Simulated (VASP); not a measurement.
# ThGe2 (P6/mmm) in VASP: a series of runs, part 2 of 2

VASP 6.6.1. The steps go on from the part before.

## Step 3: Single point, PBE

This run uses another cell than the first one, of 23.03 Å³/atom.

Input file INCAR:

```
  PREC = Accurate
  ENCUT = 520
  EDIFF = 1E-6
  ISMEAR = 0
  SIGMA = 0.05
  LREAL = False
  LASPH = True
  NELM = 100
  ALGO = Normal
  ISIF = 2
  LWAVE = False
  LCHARG = False
  GGA = PE
  NBANDS = 27
```

Input file KPOINTS:

```
regular mesh
0
Gamma
  10 10 8
```

Input file POSCAR:

```
ThGe2
1.0
    4.4515028858      0.0000000000      0.0000000000
   -2.2257514429      3.8551145841      0.0000000000
    0.0000000000      0.0000000000      4.0253051227
Th Ge
1 2
Direct
    0.0000000000      0.0000000000      0.0000000000
    0.3333333333      0.6666666667      0.5000000000
    0.6666666667      0.3333333333      0.5000000000
```

Potentials or basis: VASP PAW PBE potentials, release 64 (Th, Ge_d).

Run with:

```
$ cat potpaw_PBE.64/Th/POTCAR potpaw_PBE.64/Ge_d/POTCAR > POTCAR
$ mpirun -np 1 vasp_std > vasp.out
```

It took 76 s on 1 thread of AMD EPYC 9R45 (Zen 5), shared host; peak memory 0.26 GiB.

Results (log left out):

```yaml
Free_energy: -18.0268 eV
Pressure: 0.2 GPa
Band_gap_on_the_k_mesh: zero (bands 20 and 21 overlap by 2.05 eV)
```

Levels at points of the mesh, in eV from the Fermi level:
```
           k point  band 17  band 18  band 19  band 20  band 21  band 22  band 23  band 24
(0.00, 0.00, 0.00)    -3.35    -3.35    -1.40    -1.34     0.55     0.55     1.78     1.78
(0.50, 0.00, 0.00)    -3.24    -2.85    -1.90     0.27     1.15     1.56     1.93     1.99
(0.00, 0.00, 0.50)    -3.05    -2.46    -2.46    -1.29    -1.29     0.03     0.43     0.43
(0.50, 0.00, 0.50)    -4.31    -3.29    -2.03    -0.11     1.62     1.62     1.75     2.13
```

Caveat: spin-orbit coupling is left out, which moves the levels of the heavy elements.

## Step 4: Relaxation of shape and atoms at fixed volume, PBE

This run uses another cell than the first one, of 23.03 Å³/atom.

Input file INCAR:

```
PREC     = Accurate       # precision mode
ENCUT    = 600            # plane-wave cutoff, eV
EDIFF    = 1E-6           # SCF threshold, eV
ISMEAR   = 0              # smearing method
SIGMA    = 0.05           # smearing width, eV
LREAL    = False          # projectors in reciprocal space
LASPH    = True           # aspherical terms in the spheres
NELM     = 100            # most SCF steps
ALGO     = Normal         # electronic algorithm
ISIF     = 4              # what is computed and relaxed
LWAVE    = False          # write WAVECAR
LCHARG   = False          # write CHGCAR
GGA      = PE             # functional
IBRION   = 2              # ionic algorithm
NSW      = 60             # ionic steps
EDIFFG   = -0.01          # ionic threshold
```

KPOINTS is that of step 3.

POSCAR is that of step 3.

Potentials or basis: VASP PAW PBE potentials, release 64 (Th, Ge_d).

Run with:

```
$ cat potpaw_PBE.64/Th/POTCAR potpaw_PBE.64/Ge_d/POTCAR > POTCAR
$ mpirun -np 1 vasp_std > vasp.out
```

OUTCAR:

```text
PREC = Accurate
   ENCUT = 600
   EDIFF = 1E-6
   ISMEAR = 0
   LREAL = False
   LASPH = True
   NELM = 100
   ISIF = 4
   GGA = PE
   IBRION = 2
   NSW = 60
   EDIFFG = -0.01

 ion  position               nearest neighbor table
   1  0.000  0.000  0.000-   2 3.26   3 3.26   2 3.26   3 3.26   2 3.26   2 3.26   3 3.26   3 3.26
                             3 3.26   3 3.26   2 3.26   2 3.26
   2  0.333  0.667  0.500-   3 2.57   3 2.57   3 2.57   1 3.26   1 3.26   1 3.26   1 3.26   1 3.26
                             1 3.26
   3  0.667  0.333  0.500-   2 2.57   2 2.57   2 2.57   1 3.26   1 3.26   1 3.26   1 3.26   1 3.26
                             1 3.26

[... 850 lines left out ...]
  -------------------------------------------------------------------------------------
  Total        0.0562700      0.0562700      0.0634814      0.0000000     -0.0000000      0.0000000
  in kB        1.3051026      1.3051026      1.4723611      0.0000000     -0.0000000      0.0000000
  external PRESSURE =       1.3608554 kB  Pullay stress =       0.0000000 kB

 VOLUME and BASIS-vectors are now :
 -----------------------------------------------------------------------------
  energy-cutoff  :      600.00
  volume of cell :       69.08
      direct lattice vectors                 reciprocal lattice vectors
     4.451502886  0.000000000  0.000000000     0.224643233  0.129697831  0.000000000
    -2.225751443  3.855114584  0.000000000     0.000000000  0.259395662  0.000000000
     0.000000000  0.000000000  4.025305123     0.000000000  0.000000000  0.248428372

 POSITION                                       TOTAL-FORCE (eV/Angst)
 -----------------------------------------------------------------------------------
      0.00000      0.00000      0.00000        -0.000000     -0.000000     -0.000000
     -0.00000      2.57008      2.01265         0.000000      0.000000      0.000000
      2.22575      1.28504      2.01265        -0.000000     -0.000000     -0.000000
 -----------------------------------------------------------------------------------
    total drift:                                0.000000      0.000000     -0.000000

  FREE ENERGIE OF THE ION-ELECTRON SYSTEM (eV)
  ---------------------------------------------------
  free  energy   TOTEN  =       -18.0270459759 eV

  energy  without entropy=      -18.0235299833  energy(sigma->0) =      -18.02528798

 reached required accuracy - stopping structural energy minimisation
```

CONTCAR:

```text
ThGe2
   1.00000000000000
     4.4515028858000001    0.0000000000000000    0.0000000000000000
    -2.2257514429000000    3.8551145840999999    0.0000000000000000
     0.0000000000000000    0.0000000000000000    4.0253051226999998
  Th              Ge
     1     2
Direct
     0.0000000000000000    0.0000000000000000    0.0000000000000000
     0.3333333332999970    0.6666666667000030    0.5000000000000000
     0.6666666667000030    0.3333333332999970    0.5000000000000000

  0.00000000E+00  0.00000000E+00  0.00000000E+00
  0.00000000E+00  0.00000000E+00  0.00000000E+00
  0.00000000E+00  0.00000000E+00  0.00000000E+00
```

It took 73 s on 1 thread of AMD EPYC 9R45 (Zen 5), shared host; peak memory 0.28 GiB.

What came out:

- Free energy: -18.0270 eV
- Pressure after relaxing: 0.1 GPa
- Band gap on the k mesh: zero (bands 20 and 21 overlap by 2.05 eV)

Final structure:
```
CELL_PARAMETERS angstrom
4.45150 0.00000 0.00000
-2.22575 3.85511 0.00000
0.00000 0.00000 4.02531
ATOMIC_POSITIONS crystal
Th 0.00000 0.00000 0.00000
Ge 0.33333 0.66667 0.50000
Ge 0.66667 0.33333 0.50000
```

Levels at points of the mesh, in eV from the Fermi level:
| k point | band 17 | band 18 | band 19 | band 20 | band 21 | band 22 | band 23 | band 24 |
| --- | --- | --- | --- | --- | --- | --- | --- | --- |
| (0.00, 0.00, 0.00) | -3.35 | -3.35 | -1.40 | -1.34 | 0.55 | 0.55 | 1.78 | 1.78 |
| (0.50, 0.00, 0.00) | -3.24 | -2.85 | -1.90 | 0.27 | 1.15 | 1.56 | 1.93 | 2.03 |
| (0.00, 0.00, 0.50) | -3.05 | -2.46 | -2.46 | -1.29 | -1.29 | 0.03 | 0.43 | 0.43 |
| (0.50, 0.00, 0.50) | -4.31 | -3.29 | -2.03 | -0.11 | 1.62 | 1.62 | 1.75 | 2.16 |

Caveat: spin-orbit coupling is left out, which moves the levels of the heavy elements.

## Step 5: Overview

| task | cell | k mesh | cutoff (eV) | gap on the mesh (eV) | pressure (GPa) |
| --- | --- | --- | --- | --- | --- |
| single point | a = 4.275, b = 4.275, c = 4.629 Å, angles 90.0, 90.0, 120.0°, 3 atoms | 6 × 6 × 4 | 520 | none | -3.8 |
| single point | a = 4.452, b = 4.452, c = 4.025 Å, angles 90.0, 90.0, 120.0°, 3 atoms | 10 × 10 × 8 | 520 | none | 0.2 |
| relaxation of shape and atoms at fixed volume | relaxed from a = 4.452, b = 4.452, c = 4.025 Å, angles 90.0, 90.0, 120.0°, 3 atoms | 10 × 10 × 8 | 600 | none | 0.1 |

Alike in all rows: level PBE; potentials or basis VASP PAW PBE potentials, release 64 (Th, Ge_d); no spin polarisation; smearing gaussian 0.05 eV.

Caveats: spin-orbit coupling is left out, which moves the levels of the heavy elements; the stress differs along the axes, from -12 to 0 GPa (at least some runs).

Total energies depend on the potentials used, so only differences within one code and one set of settings carry meaning.
